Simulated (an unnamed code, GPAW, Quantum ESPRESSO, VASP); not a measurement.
One structure in several programs: TeO3 (C2/m, 8 atoms in the cell)

Self-consistent single point, at a second geometry (lattice scaled by 0.98). First geometry:

```
CELL_PARAMETERS angstrom
      2.58459    -4.47419     0.00000
      2.58459     4.47419     0.00000
     -1.63800     0.00000     4.80206
ATOMIC_POSITIONS crystal
  Te 0.16645 0.83355 0.00000
  Te 0.83355 0.16645 0.00000
  O  0.05031 0.42909 0.77584
  O  0.94969 0.57091 0.22416
  O  0.57091 0.94969 0.22416
  O  0.42909 0.05031 0.77584
  O  0.19126 0.19126 0.22564
  O  0.80874 0.80874 0.77436
```

Shared settings, as the unnamed code writes them: kpoints.mp_grid.grid = 4 4 4; scf.occupations.method = fermi_dirac; scf.occupations.width = 0.05 eV. Potentials and cutoffs stand in the table.

```
code                                                              model  ΔF from the first geometry (meV/atom)  pressure (GPa)  largest force (eV/Å)  gap on the mesh (eV)   cutoff
----------------  -----------------------------------------------------  -------------------------------------  --------------  --------------------  --------------------  -------
Quantum ESPRESSO   PBEsol, GBRV 1.5 ultrasoft (PBESOL) pseudopotentials                                  127.3           33.09                 3.338                 2.872    40 Ry
VASP                         PBEsol, VASP's PBE PAW potentials (set 64)                                   49.7           10.18                 1.523                 2.821   400 eV
unnamed                         PBEsol, default PAW files made with PBE                                   46.8           14.37                 1.455                 2.869  default
GPAW              PBEsol, GPAW PAW datasets PBEsol (made by gpaw-setup)                                   29.9               –                 1.129                 2.837   950 eV
```

For VASP (by 5.6 GPa) and the unnamed code (by 0.8 GPa) the energy change implies a higher mean pressure, against the two pressures, than for the other programs: a sign of finite-basis (Pulay) stress.

Size of the force on each atom (eV/Å): Sizes of forces hide their directions.

```tsv
code	Te1	Te2	O3	O4	O5	O6	O7	O8
Quantum ESPRESSO	0.016	0.016	3.294	3.294	3.294	3.294	3.338	3.338
VASP	0.006	0.006	1.494	1.494	1.494	1.494	1.523	1.523
unnamed code	0.006	0.006	1.429	1.429	1.429	1.429	1.455	1.455
GPAW	0.006	0.006	1.104	1.104	1.104	1.104	1.129	1.129
```

A dash marks a value that a program does not give, or that is left out as unsure.

Gaps are read on the mesh.

On the unnamed code's run: spin-orbit coupling is off.

The spread over the programs that give each value: ΔF from the first geometry within 97.4 meV/atom; pressure within 22.91 GPa; largest force within 2.209 eV/Å; gap on the mesh within 0.051 eV. Quantum ESPRESSO sets the upper end of the first three. It stands apart at the first geometry already, with a pressure of 17.58 GPa and a largest force of 1.94 eV/Å (at most 0.48 eV/Å in the other programs), so its large values here don't come from the compression alone and shouldn't be taken as the response of TeO3.

The unnamed code's pressure is given at a fixed set of plane waves, as the other plane-wave codes print theirs; with its correction for the finite basis it is 15.13 GPa (the shift of 0.76 GPa shows how far the cutoff is from converged). The pressure of GPAW is left out: its cutoff lies under the one at which its stress was checked. In the force vectors, Quantum ESPRESSO (by 1.850) and GPAW (by 0.360) lie more than 0.08 eV/Å from the median of the plane-wave programs.

VASP's run is marked for a possible Pulay error in its stress at this cutoff; no cutoff test was made.

The starting cell comes from a database of computed structures (which also holds hypothetical and non-ambient phases and stackings), without a prior relaxation at this level. For this run, on top of that: lattice scaled by 0.98.

Left out of this page: CP2K and SIESTA (not drawn, or without a comparable value).

Keys are those of the unnamed code.
